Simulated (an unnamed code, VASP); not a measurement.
# Al8GaN9 (random wurtzite alloy of AlN and GaN): VASP beside the unnamed code, part 2 of 2

One calculation is typed for both programs; each brings its own data sets. How far apart do they land? Of the first pair: The structure shown is the start of the unnamed-code relaxation below; VASP solves that cell, so the two are compared at the walk's first step.

VASP 6.6.1 and the unnamed code.

So far. Step 3 (VASP: single point, PBE, start cell, pair 1): The run ends at a pressure of 4.33 GPa, with forces up to 2.1 eV/Å.

## (6) VASP: single point, PBE, relaxed cell, pair 2

Level of this step: PBE; plane waves and PAW (Al, N, Ga_d) (VASP).

The same cell, functional, mesh and smearing now go to VASP, with its own data sets.

INCAR reads:

```
SYSTEM = Al8GaN9
PREC = Accurate
ENCUT = 600
EDIFF = 1E-06
NELM = 120
ISMEAR = -1
SIGMA = 0.025
LREAL = Auto
ALGO = Normal
GGA = PE
NBANDS = 216
LORBIT = 11
LWAVE = .FALSE.
LCHARG = .FALSE.
ISIF = 2
LASPH = .TRUE.
GGA_COMPAT = .FALSE.
EFERMI = MIDGAP
NCORE = 2
```

POSCAR reads:

```
Al8GaN9
1.0
    9.4432760000     -0.0001590000     -0.0000360000
   -4.7217760000      8.1786000000     -0.0004480000
   -0.0000390000     -0.0005760000     10.0314170000
Al N Ga
32 36 4
Direct
    0.0017800000      0.0006900000      0.9991400000
    0.1125500000      0.2230600000      0.2492400000
    0.0010300000      0.0002900000      0.5018500000
    0.1116800000      0.2229700000      0.7520500000
    0.0007800000      0.3347400000      0.0007900000
    0.1113700000      0.5569200000      0.2491700000
    0.1106700000      0.5558900000      0.7520100000
    0.9998700000      0.6675200000      0.0008800000
    0.1116600000      0.8894700000      0.2507300000
    0.0001800000      0.6680000000      0.5008400000
    0.1106200000      0.8892200000      0.7507100000
    0.3324700000      0.0009000000      0.0020200000
    0.4446600000      0.2232000000      0.2509000000
    0.3326600000      0.0012100000      0.4992900000
    0.4445900000      0.2236500000      0.7507900000
    0.3339800000      0.3340900000      0.0007500000
    0.4438900000      0.5550500000      0.2507100000
    0.3341000000      0.3339500000      0.5008300000
    0.4441600000      0.5551200000      0.7506800000
    0.3328400000      0.6662600000      0.0018700000
    0.4433200000      0.8892700000      0.2520200000
    0.3333700000      0.6665100000      0.4991400000
    0.7773200000      0.2239100000      0.2501700000
    0.6669800000      0.0006600000      0.5003200000
    0.7788200000      0.2248300000      0.7502600000
    0.6664500000      0.3348500000      0.0006900000
    0.7777900000      0.5553200000      0.2508000000
    0.6660000000      0.3342500000      0.5006400000
    0.7780900000      0.5559300000      0.7507500000
    0.6661300000      0.6652900000      0.9992600000
    0.6664000000      0.6664000000      0.5018500000
    0.7791200000      0.8887800000      0.7492800000
    0.1113900000      0.2224600000      0.0577200000
    0.0062900000      0.0039000000      0.3114200000
    0.1143600000      0.2205600000      0.5616600000
    0.0002000000      0.0002500000      0.8082500000
    0.1109500000      0.5564500000      0.0583600000
    0.0006000000      0.3340500000      0.3025900000
    0.1141600000      0.5618800000      0.5611700000
    0.9999800000      0.3339400000      0.8092000000
    0.1107400000      0.8893500000      0.0594900000
    0.0000800000      0.6672100000      0.3089600000
    0.1115400000      0.8892000000      0.5594500000
    0.9999200000      0.6674700000      0.8094900000
    0.4448000000      0.2232200000      0.0595200000
    0.3329900000      0.0011300000      0.3083800000
    0.4445000000      0.2227800000      0.5590500000
    0.3307200000      0.0034400000      0.8111400000
    0.4449800000      0.5560200000      0.0593200000
    0.3332200000      0.3338200000      0.3091200000
    0.4439300000      0.5558900000      0.5593000000
    0.3340000000      0.3341600000      0.8096000000
    0.4389700000      0.8867600000      0.0612000000
    0.3328600000      0.6661800000      0.3080900000
    0.4437000000      0.8890300000      0.5514400000
    0.3311100000      0.6619000000      0.8114800000
    0.7803000000      0.2285600000      0.0601000000
    0.6646600000      0.0037300000      0.3098700000
    0.7728300000      0.2209600000      0.5601800000
    0.6717600000      0.0030400000      0.8035300000
    0.7777200000      0.5562300000      0.0590900000
    0.6666400000      0.3341500000      0.3093900000
    0.7783000000      0.5559700000      0.5594500000
    0.6664900000      0.3340800000      0.8092900000
    0.7807600000      0.8863400000      0.0546800000
    0.6637100000      0.6610700000      0.3115200000
    0.7781500000      0.8893100000      0.5579000000
    0.6665200000      0.6667900000      0.8077500000
    0.0007000000      0.3342200000      0.4994800000
    0.4428900000      0.8886000000      0.7479500000
    0.6662700000      0.0009000000      0.9990800000
    0.7783900000      0.8890100000      0.2505100000
```

KPOINTS reads:

```
Automatic mesh
0
Gamma
1 1 1
0 0 0
```

The projector-augmented-wave data sets are Al, N and Ga_d (PBE family, release 64).

Run with:

```sh
$ mpirun -np 8 vasp_gam
```

What it wrote:

```text
[... set-up lines as in an earlier step ...]
 entering main loop
       N       E                     dE             d eps       ncg     rms          rms(c)
DAV:   1     0.552237658893E+04    0.55224E+04   -0.14975E+05   432   0.200E+03
DAV:   2     0.622963814558E+03   -0.48994E+04   -0.45842E+04   504   0.589E+02
DAV:   3    -0.502633224093E+03   -0.11256E+04   -0.10610E+04   552   0.241E+02
DAV:   4    -0.601098179084E+03   -0.98465E+02   -0.96945E+02   560   0.762E+01
[...]
DAV:  15    -0.521515291181E+03   -0.89622E-05   -0.59112E-05   568   0.383E-02    0.981E-03
DAV:  16    -0.521515290480E+03    0.70098E-06   -0.14848E-05   600   0.254E-02    0.516E-03
DAV:  17    -0.521515290828E+03   -0.34722E-06   -0.58800E-06   416   0.781E-03
   1 F= -.52151529E+03 E0= -.52151529E+03  d E =0.000000E+00
```

OUTCAR, selected parts (step 6):

```text
 POSITION                                       TOTAL-FORCE (eV/Angst)
 -----------------------------------------------------------------------------------
      0.01351      0.00507     10.02279        -0.000368     -0.001299     -0.002011
      0.00959      1.82416      2.50013         0.001532     -0.001088     -0.001220
      0.00834      0.00208      5.03427         0.000040     -0.000025      0.001311
      0.00178      1.82313      7.54402         0.000178     -0.002819      0.002511
     -1.57320      2.73770      0.00777         0.000549     -0.002735      0.000620
     -1.57796      4.55466      2.49927        -0.000652     -0.001608     -0.002956
     -1.57973      4.54595      7.54347         0.000046     -0.001560      0.003317
      6.29017      5.45922      0.00849        -0.001533     -0.000892      0.001927
     -3.14545      7.27446      2.51477        -0.000776      0.002795      0.001010
     -3.15247      5.46302      5.02384        -0.000785      0.000291      0.000838
     -3.15411      7.27212      7.53028        -0.003160     -0.000181      0.001049
      3.13536      0.00731      0.02025        -0.000143      0.001934      0.003005
      3.14514      1.82525      2.51677        -0.000966     -0.002844      0.000088
      3.13567      0.00956      5.00857        -0.000763      0.004120     -0.001445
[...]
-----------------------------------------------------------------------------------
    total drift:                                0.012521     -0.007138      0.041176

  FREE ENERGIE OF THE ION-ELECTRON SYSTEM (eV)
  ---------------------------------------------------
  free  energy   TOTEN  =      -521.5152908276 eV

  energy  without entropy=     -521.5152908276  energy(sigma->0) =     -521.51529083
```

The run ends at a pressure of -0.29 GPa, with forces up to 0.015 eV/Å.

## (7) Differences

What differs besides the data sets and the points named for the pairs above, as far as they apply: the unnamed code takes its cutoff from its data sets, VASP runs at 600 eV. Total energies have different zeros and are not compared.

Both answers:

| quantity | unnamed code | VASP | difference |
| --- | --- | --- | --- |
| pressure (GPa) | 0.00 | -0.29 | +0.29 |
| gap on the k mesh (eV) | 3.642 | 3.649 | -0.007 |

The largest component of a force difference here is 14 meV/Å. A gap on the mesh is an upper bound, since the band edges may lie between its points.

## (8) Summary of results

| Property | Result |
| --- | --- |
| r.m.s. force difference (single point, PBE, start cell, pair 1) | 0.50 % of the r.m.s. force |
| difference in gap on the k mesh (single point, PBE, relaxed cell, pair 2) | -0.0072 eV |

What this shows: The r.m.s. force difference is 0.50 % of the r.m.s. force (single point, PBE, start cell, pair 1), within the 3 % picked in this series as the mark of a large difference. How closely two codes agree says nothing of how well the functional describes the real material.

[Lines on the potential files, build, host, timing and source positions are cut from VASP's logs without a mark.]

[Logs are printed without paths, hosts, clocks, repeated set-up lines and the standing remarks that a program may print on its own settings, such as how far it seeks lower states.]

[Hosts, paths, dates, database ids (printed as entryN), source tags and the programs' standing remarks are cut or masked in the printed files.]

[VASP runs that did not converge can be left out without a line of their own.]
